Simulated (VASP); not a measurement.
Method: PBE GGA, VASP's PBE PAW potentials (set 64) (plane waves; VASP).

The input files of a VASP run:

INCAR:
```
PREC = Accurate
IBRION = 2   ! conjugate gradients
LREAL = .False.   ! projection in real space or not
NELM = 100   ! most electronic steps
EDIFFG = -0.01
NSW = 40
LASPH = .True.
ALGO = Normal   ! blocked Davidson
ISMEAR = 0   ! Gaussian
LMAXMIX = 4   ! l cut-off of mixed one-centre charges
LCHARG = .False.
EDIFF = 1E-6   ! SCF stop (eV)
SYSTEM = CsBr
ENCUT = 400   ! plane-wave cut-off (eV)
ISIF = 2
SIGMA = 0.05
LWAVE = .False.
GGA = PE   ! PBE
```

File POSCAR:
```
CsBr
1
    4.2900000000     0.0000000000     0.0000000000
    0.0000000000     4.2900000000     0.0000000000
    0.0000000000     0.0000000000     4.2900000000
Cs Br
1 1
Direct
  0.0279720280   0.0116550117   0.0000000000
  0.5000000000   0.5000000000   0.5000000000
```

File KPOINTS:
```
K-points
0
G
 5 5 5
0 0 0
```

POTCAR, in this order: Cs_sv Br (PBE.64 set). Program: vasp_std.

The resulting files:

File OSZICAR:
```
       N       E                     dE             d eps       ncg     rms          rms(c)
DAV:   1     0.850745920587E+02    0.85075E+02   -0.56949E+03   936   0.912E+02
DAV:   2    -0.513650195179E+00   -0.85588E+02   -0.80624E+02  1408   0.169E+02
DAV:   3    -0.621150471486E+01   -0.56979E+01   -0.56816E+01  1196   0.502E+01
DAV:   4    -0.626156980090E+01   -0.50065E-01   -0.50050E-01  1100   0.567E+00
DAV:   5    -0.626201888784E+01   -0.44909E-03   -0.44902E-03  1196   0.515E-01    0.181E+00
DAV:   6    -0.603190974705E+01    0.23011E+00   -0.34716E-01  1040   0.308E+00    0.112E+00
DAV:   7    -0.599472227402E+01    0.37187E-01   -0.17796E-01  1204   0.222E+00    0.592E-01
DAV:   8    -0.599751680179E+01   -0.27945E-02   -0.11288E-02  1096   0.764E-01    0.910E-02
DAV:   9    -0.599786722264E+01   -0.35042E-03   -0.19116E-03  1140   0.277E-01    0.757E-02
DAV:  10    -0.599794064977E+01   -0.73427E-04   -0.13400E-04  1132   0.968E-02    0.128E-02
DAV:  11    -0.599794692139E+01   -0.62716E-05   -0.28483E-05  1104   0.353E-02    0.427E-03
DAV:  12    -0.599794685571E+01    0.65679E-07   -0.46879E-06  1160   0.144E-02
   1 F= -.59979469E+01 E0= -.59979469E+01  d E =-.599795E+01
       N       E                     dE             d eps       ncg     rms          rms(c)
DAV:   1    -0.599897599092E+01   -0.10291E-02   -0.95751E-02   940   0.206E+00    0.730E-02
DAV:   2    -0.599921298347E+01   -0.23699E-03   -0.25471E-03  1136   0.355E-01    0.260E-02
DAV:   3    -0.599920579961E+01    0.71839E-05   -0.13780E-05  1132   0.333E-02    0.187E-02
DAV:   4    -0.599920168257E+01    0.41170E-05   -0.20846E-05  1124   0.325E-02    0.671E-03
DAV:   5    -0.599920199060E+01   -0.30803E-06   -0.30556E-06  1016   0.121E-02
   2 F= -.59992020E+01 E0= -.59992020E+01  d E =-.125513E-02
       N       E                     dE             d eps       ncg     rms          rms(c)
DAV:   1    -0.600023748187E+01   -0.10358E-02   -0.86096E-01   940   0.617E+00    0.219E-01
DAV:   2    -0.600237153150E+01   -0.21340E-02   -0.22961E-02  1112   0.106E+00    0.775E-02
DAV:   3    -0.600230792120E+01    0.63610E-04   -0.12401E-04  1124   0.100E-01    0.559E-02
DAV:   4    -0.600227182682E+01    0.36094E-04   -0.18567E-04  1128   0.971E-02    0.200E-02
DAV:   5    -0.600227453540E+01   -0.27086E-05   -0.27160E-05  1108   0.361E-02    0.537E-03
DAV:   6    -0.600227506940E+01   -0.53400E-06   -0.17483E-06  1040   0.103E-02
   3 F= -.60022751E+01 E0= -.60022751E+01  d E =-.432821E-02
       N       E                     dE             d eps       ncg     rms          rms(c)
DAV:   1    -0.599713159234E+01    0.51429E-02   -0.34444E+00   940   0.123E+01    0.441E-01
DAV:   2    -0.600574623888E+01   -0.86146E-02   -0.92647E-02  1108   0.214E+00    0.157E-01
DAV:   3    -0.600548716605E+01    0.25907E-03   -0.49958E-04  1116   0.201E-01    0.113E-01
DAV:   4    -0.600533985236E+01    0.14731E-03   -0.75760E-04  1116   0.196E-01    0.400E-02
DAV:   5    -0.600535062027E+01   -0.10768E-04   -0.10904E-04  1092   0.729E-02    0.112E-02
DAV:   6    -0.600535270940E+01   -0.20891E-05   -0.70309E-06  1112   0.207E-02    0.467E-03
DAV:   7    -0.600535219034E+01    0.51907E-06   -0.16084E-06   860   0.112E-02
   4 F= -.60053522E+01 E0= -.60053522E+01  d E =-.740533E-02
       N       E                     dE             d eps       ncg     rms          rms(c)
DAV:   1    -0.600501107769E+01    0.34163E-03   -0.19895E-01   956   0.297E+00    0.106E-01
DAV:   2    -0.600550661818E+01   -0.49554E-03   -0.53169E-03  1092   0.511E-01    0.374E-02
DAV:   3    -0.600549152493E+01    0.15093E-04   -0.28793E-05  1128   0.481E-02    0.269E-02
DAV:   4    -0.600548299083E+01    0.85341E-05   -0.43846E-05  1116   0.472E-02    0.970E-03
DAV:   5    -0.600548363709E+01   -0.64626E-06   -0.64413E-06  1064   0.176E-02
   5 F= -.60054836E+01 E0= -.60054836E+01  d E =-.753678E-02
```

**OUTCAR**
```
------------------------ aborting loop because EDIFF is reached ----------------------------------------
  FORCE on cell =-STRESS in cart. coord.  units (eV):
  Direction    XX          YY          ZZ          XY          YZ          ZX
  --------------------------------------------------------------------------------------
  Total        0.5060379      0.5059465      0.5059130      0.0000750      0.0000000      0.0000000
  in kB       10.2688481     10.2669948     10.2663141      0.0015211      0.0000000      0.0000000
  external PRESSURE =      10.2673857 kB  Pullay stress =       0.0000000 kB
  volume of cell :       78.95
      direct lattice vectors                 reciprocal lattice vectors
     4.290000000  0.000000000  0.000000000     0.233100233  0.000000000  0.000000000
     0.000000000  4.290000000  0.000000000     0.000000000  0.233100233  0.000000000
     0.000000000  0.000000000  4.290000000     0.000000000  0.000000000  0.233100233
 POSITION                                       TOTAL-FORCE (eV/Angst)
 -----------------------------------------------------------------------------------
      0.06083      0.02461      0.00000        -0.001038      0.000405      0.000000
      2.20417      2.17039      2.14500         0.001038     -0.000405      0.000000
 -----------------------------------------------------------------------------------
    total drift:                               -0.000130     -0.000549     -0.000000
  FREE ENERGIE OF THE ION-ELECTRON SYSTEM (eV)
  ---------------------------------------------------
  free  energy   TOTEN  =        -6.0054836371 eV

  energy  without entropy=       -6.0054836371  energy(sigma->0) =       -6.00548364

 reached required accuracy - stopping structural energy minimisation
```
(Selected blocks of OUTCAR.)

File CONTCAR:
```
CsBr
   1.00000000000000
     4.2900000000000000    0.0000000000000000    0.0000000000000000
     0.0000000000000000    4.2900000000000000    0.0000000000000000
     0.0000000000000000    0.0000000000000000    4.2900000000000000
  Cs              Br
     1     1
Direct
     0.0141790931512186    0.0057362241544693    0.0000000000000000
     0.5137929348487821    0.5059187875455309    0.5000000000000000
```

The compound is CsBr in the CsCl type structure. In the starting cell atoms are displaced from their ideal sites. This run relaxes the ions in a fixed cell. Symmetry was kept, so distortions that lower it aren't found.
